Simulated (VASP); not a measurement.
OSZICAR of a VASP run on FeSi (B20):

OSZICAR:
```
...
RMM:  17    -0.284874085898E+02   -0.30283E-04   -0.11814E-04 12193   0.117E-01    0.648E-03
RMM:  18    -0.284873945735E+02    0.14016E-04   -0.74770E-05  8040   0.171E-02    0.464E-03
RMM:  19    -0.284874081885E+02   -0.13615E-04   -0.38314E-05  8266   0.121E-02    0.578E-03
RMM:  20    -0.284874171565E+02   -0.89680E-05   -0.11103E-04  8090   0.152E-02    0.252E-03
RMM:  21    -0.284874119038E+02    0.52527E-05   -0.11490E-04  9225   0.126E-02    0.110E-03
RMM:  22    -0.284874150712E+02   -0.31675E-05   -0.11215E-04  9702   0.836E-03    0.106E-03
RMM:  23    -0.284874183246E+02   -0.32534E-05   -0.12938E-04 10596   0.686E-03    0.113E-03
RMM:  24    -0.284874103745E+02    0.79501E-05   -0.56309E-05  9519   0.695E-03    0.933E-04
RMM:  25    -0.284874091530E+02    0.12214E-05   -0.44482E-05 10346   0.735E-03    0.701E-04
RMM:  26    -0.284874091677E+02   -0.14693E-07   -0.17432E-05 11189   0.716E-03    0.424E-04
RMM:  27    -0.284874089034E+02    0.26437E-06   -0.39554E-05 11472   0.684E-03    0.299E-04
RMM:  28    -0.284874099899E+02   -0.10866E-05   -0.37744E-05 10864   0.694E-03    0.148E-04
RMM:  29    -0.284874092233E+02    0.76658E-06   -0.30006E-05 12007   0.689E-03    0.790E-05
RMM:  30    -0.284874102952E+02   -0.10719E-05   -0.35871E-05 12348   0.679E-03    0.902E-05
RMM:  31    -0.284874095123E+02    0.78290E-06   -0.27081E-05 11660   0.677E-03    0.107E-04
RMM:  32    -0.284874102267E+02   -0.71439E-06   -0.30031E-05 11796   0.679E-03    0.738E-05
RMM:  33    -0.284874093517E+02    0.87507E-06   -0.25415E-05 12283   0.678E-03    0.596E-05
RMM:  34    -0.284874098611E+02   -0.50949E-06   -0.26342E-05 12595   0.678E-03    0.399E-05
RMM:  35    -0.284874090595E+02    0.80163E-06   -0.25188E-05 12334   0.677E-03    0.338E-05
RMM:  36    -0.284874096922E+02   -0.63273E-06   -0.25971E-05 11927   0.677E-03    0.294E-05
RMM:  37    -0.284874090692E+02    0.62303E-06   -0.25037E-05 12107   0.677E-03    0.274E-05
RMM:  38    -0.284874096479E+02   -0.57865E-06   -0.28734E-05 12231   0.677E-03    0.203E-05
RMM:  39    -0.284874090412E+02    0.60664E-06   -0.26158E-05 12296   0.677E-03    0.165E-05
RMM:  40    -0.284874095865E+02   -0.54523E-06   -0.29268E-05 12381   0.677E-03    0.882E-06
 Linear response to external field, progress :
  Direction:   3
       N       E                     dE             d eps       ncg     rms          rms(c)
RMM:   1    -0.294354183576E+01   -0.29435E+01   -0.34034E+00  6106   0.497E+01
RMM:   2    -0.265661472638E+02   -0.23623E+02    0.40690E+01  6691   0.172E+01    0.176E+01
RMM:   3    -0.858657199751E+02   -0.59300E+02   -0.18236E+02 10958   0.113E+02    0.943E+01
RMM:   4    -0.257199424386E+02    0.60146E+02   -0.97790E+01  8135   0.946E+01    0.415E+00
RMM:   5    -0.274930606704E+02   -0.17731E+01    0.13679E+00  6558   0.266E+01    0.482E+00
RMM:   6    -0.281098688249E+02   -0.61681E+00    0.67951E-02  6965   0.119E+01    0.170E+00
RMM:   7    -0.283840161325E+02   -0.27415E+00   -0.74395E-01  8839   0.565E+00    0.105E+00
RMM:   8    -0.284545412979E+02   -0.70525E-01   -0.12771E-01  8585   0.229E+00    0.801E-01
RMM:   9    -0.284765007389E+02   -0.21959E-01   -0.14501E-02  6698   0.209E+00    0.426E-01
RMM:  10    -0.284868217190E+02   -0.10321E-01   -0.10884E-02  7864   0.802E-01    0.113E-01
RMM:  11    -0.284875930286E+02   -0.77131E-03   -0.57210E-03  9386   0.307E-01    0.881E-02
RMM:  12    -0.284874734711E+02    0.11956E-03   -0.71013E-04  9484   0.862E-02    0.857E-02
RMM:  13    -0.284876347310E+02   -0.16126E-03   -0.74520E-04  7525   0.220E-01    0.260E-02
RMM:  14    -0.284876314075E+02    0.33236E-05   -0.10360E-03  7892   0.150E-01    0.462E-02
RMM:  15    -0.284876420317E+02   -0.10624E-04   -0.62844E-04  8092   0.592E-02    0.377E-02
RMM:  16    -0.284876260625E+02    0.15969E-04   -0.34448E-04  9316   0.278E-02    0.454E-02
RMM:  17    -0.284876649668E+02   -0.38904E-04   -0.19793E-04 12148   0.117E-01    0.645E-03
RMM:  18    -0.284876462161E+02    0.18751E-04   -0.86949E-05  8066   0.169E-02    0.454E-03
RMM:  19    -0.284876605669E+02   -0.14351E-04   -0.40062E-05  8423   0.117E-02    0.550E-03
RMM:  20    -0.284876658940E+02   -0.53271E-05   -0.68503E-05  8051   0.142E-02    0.272E-03
RMM:  21    -0.284876611610E+02    0.47330E-05   -0.95967E-05  9092   0.134E-02    0.114E-03
RMM:  22    -0.284876624232E+02   -0.12623E-05   -0.69267E-05  9741   0.860E-03    0.106E-03
RMM:  23    -0.284876651708E+02   -0.27476E-05   -0.86764E-05 10526   0.691E-03    0.115E-03
RMM:  24    -0.284876619176E+02    0.32532E-05   -0.47723E-05  9668   0.686E-03    0.932E-04
RMM:  25    -0.284876584936E+02    0.34240E-05   -0.12828E-05 10418   0.739E-03    0.742E-04
RMM:  26    -0.284876582994E+02    0.19428E-06    0.13881E-05 11087   0.724E-03    0.429E-04
RMM:  27    -0.284876583325E+02   -0.33170E-07   -0.10471E-05 11421   0.686E-03    0.308E-04
RMM:  28    -0.284876589290E+02   -0.59647E-06   -0.40098E-06 10820   0.692E-03    0.161E-04
RMM:  29    -0.284876585804E+02    0.34857E-06   -0.33473E-06 11792   0.691E-03    0.826E-05
RMM:  30    -0.284876594253E+02   -0.84490E-06   -0.15481E-06 12336   0.681E-03    0.851E-05
RMM:  31    -0.284876589168E+02    0.50852E-06   -0.59861E-06 12029   0.678E-03    0.105E-04
RMM:  32    -0.284876595537E+02   -0.63688E-06   -0.78906E-06 11692   0.678E-03    0.722E-05
RMM:  33    -0.284876589220E+02    0.63171E-06   -0.77844E-06 11918   0.677E-03    0.567E-05
RMM:  34    -0.284876594643E+02   -0.54235E-06   -0.96201E-06 12453   0.678E-03    0.307E-05
RMM:  35    -0.284876587706E+02    0.69376E-06   -0.85549E-06 12649   0.678E-03    0.212E-05
RMM:  36    -0.284876593769E+02   -0.60632E-06   -0.94841E-06 11905   0.677E-03    0.185E-05
RMM:  37    -0.284876587375E+02    0.63940E-06   -0.73417E-06 11983   0.677E-03    0.186E-05
RMM:  38    -0.284876593224E+02   -0.58496E-06   -0.88953E-06 12173   0.677E-03    0.131E-05
RMM:  39    -0.284876587492E+02    0.57325E-06   -0.84170E-06 12224   0.677E-03    0.112E-05
RMM:  40    -0.284876592887E+02   -0.53951E-06   -0.77062E-06 12190   0.677E-03    0.685E-06
 Linear response DOF=           2
 Linear response progress:
  Degree of freedom:   1/  2
       N       E                     dE             d eps       ncg     rms          rms(c)
RMM:   1    -0.177821959964E+00   -0.17782E+00   -0.11710E-01 15912   0.232E+00
RMM:   2    -0.170517735574E+00    0.73042E-02   -0.38495E-03 10846   0.103E+00    0.239E-01
RMM:   3    -0.170634828755E+00   -0.11709E-03   -0.23060E-03 14850   0.333E-01    0.209E-01
RMM:   4    -0.171117802107E+00   -0.48297E-03   -0.24885E-03 13320   0.508E-01    0.308E-01
RMM:   5    -0.170919681957E+00    0.19812E-03   -0.11071E-03 12212   0.357E-01    0.286E-02
RMM:   6    -0.171083046092E+00   -0.16336E-03   -0.36523E-04 16028   0.113E-01    0.371E-02
RMM:   7    -0.171076490185E+00    0.65559E-05   -0.31036E-05 11999   0.569E-02    0.209E-02
RMM:   8    -0.171041259977E+00    0.35230E-04   -0.16130E-05 12192   0.361E-02    0.117E-02
RMM:   9    -0.171007445378E+00    0.33815E-04   -0.27388E-05 13874   0.330E-02    0.681E-03
RMM:  10    -0.171046559439E+00   -0.39114E-04   -0.39949E-06 12078   0.177E-02    0.332E-03
RMM:  11    -0.171046711156E+00   -0.15172E-06   -0.19617E-06 15878   0.783E-03    0.303E-03
RMM:  12    -0.171041168144E+00    0.55430E-05   -0.30129E-07 12171   0.494E-03    0.131E-03
RMM:  13    -0.171033815224E+00    0.73529E-05   -0.16914E-07 13116   0.385E-03    0.356E-04
RMM:  14    -0.171034974889E+00   -0.11597E-05   -0.92182E-08 16453   0.153E-03    0.353E-04
RMM:  15    -0.171034948597E+00    0.26292E-07   -0.22779E-08 15427   0.743E-04    0.223E-04
RMM:  16    -0.171034766090E+00    0.18251E-06   -0.27249E-08 14070   0.644E-04    0.513E-05
RMM:  17    -0.171034801204E+00   -0.35114E-07   -0.21669E-08 18404   0.434E-04    0.367E-05
RMM:  18    -0.171034801332E+00   -0.12791E-09   -0.18877E-08 17260   0.360E-04    0.369E-05
 Linear response progress:
  Degree of freedom:   2/  2
       N       E                     dE             d eps       ncg     rms          rms(c)
RMM:   1    -0.295194233521E-01   -0.29519E-01    0.28664E-02 25759   0.144E+00
RMM:   2    -0.222552683203E-01    0.72642E-02    0.37097E-04 10766   0.926E-01    0.182E-01
RMM:   3    -0.270629167557E-01   -0.48076E-02   -0.12032E-02 13265   0.116E+00    0.781E-01
RMM:   4    -0.228910372440E-01    0.41719E-02   -0.54589E-03 12221   0.842E-01    0.707E-02
RMM:   5    -0.230574555293E-01   -0.16642E-03   -0.10022E-03 15306   0.213E-01    0.647E-02
RMM:   6    -0.230753203118E-01   -0.17865E-04   -0.97223E-05 11640   0.108E-01    0.182E-02
RMM:   7    -0.230789116027E-01   -0.35913E-05   -0.42603E-05 13771   0.525E-02    0.229E-02
RMM:   8    -0.230784787830E-01    0.43282E-06   -0.13419E-05 11450   0.369E-02    0.916E-03
RMM:   9    -0.230935984306E-01   -0.15120E-04   -0.10845E-05 15880   0.172E-02    0.360E-03
RMM:  10    -0.230937512317E-01   -0.15280E-06   -0.11622E-06 11674   0.110E-02    0.376E-03
RMM:  11    -0.230937510517E-01    0.18000E-09   -0.41959E-07 13212   0.615E-03    0.206E-03
RMM:  12    -0.230939565367E-01   -0.20548E-06   -0.27352E-07 11881   0.476E-03    0.800E-04
RMM:  13    -0.230935783040E-01    0.37823E-06   -0.14640E-07 17164   0.179E-03    0.420E-04
RMM:  14    -0.230936130659E-01   -0.34762E-07   -0.35020E-08 14001   0.730E-04    0.214E-04
RMM:  15    -0.230934802841E-01    0.13278E-06   -0.14492E-08 14873   0.452E-04    0.740E-05
RMM:  16    -0.230935218565E-01   -0.41572E-07   -0.24849E-08 15204   0.317E-04    0.232E-05
RMM:  17    -0.230935292675E-01   -0.74110E-08   -0.29450E-08 17564   0.240E-04    0.136E-05
 Linear response finished
```

Which electronic solver shows in the log?

The RMM lines are iterations of the linear-response (DFPT) solver, first for the electric field and then for the atomic displacements. They do not reflect the ALGO setting: the INCAR had ALGO = Normal (blocked Davidson), which applies to the ground-state SCF, not shown here.

How was spin treated?

These lines do not tell, since they carry no mag entry with or without spin. The INCAR did not set ISPIN, so the run was without spin polarisation.

Can the final energy be trusted as converged?

The E values shown belong to the linear-response problems and are not total energies. The ground-state SCF before them converged, to -66.555 eV for the 8-atom cell. The settings were EDIFF = 1E-8, NELM = 100 (LDA (Ceperley-Alder, Perdew-Zunger), plane waves, VASP's LDA PAW potentials (set 64)).

The compound is FeSi in the B20 structure. It was relaxed first, which changed the volume by -8 %. The run is not spin-polarised, so no magnetic state was tried.
